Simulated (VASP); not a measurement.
Given:

```
CELL_PARAMETERS angstrom
      0.00000     2.14945     2.17427
      2.23682     0.00000     2.17427
      2.23682     2.14945     0.00000
ATOMIC_POSITIONS crystal
  Si 0.00000 0.00000 0.00000
  C  0.22850 0.27150 0.27150
```

Calculation: PBE GGA, VASP's PBE PAW potentials (set 64) (plane waves; VASP). Settings: 520 eV cut-off, 9×9×9 Γ-centred mesh, Gaussian smearing of 0.050 eV, potentials Si C.

Estimate the energy per atom (σ→0), pressure.

| Item | Value |
|---|---|
| energy per atom (σ→0) | -721.7 kJ/mol of atoms |
| pressure | 1.98 GPa |

The compound is SiC in the zinc blende structure. The cell was not relaxed at this level, atoms are displaced from their ideal sites.
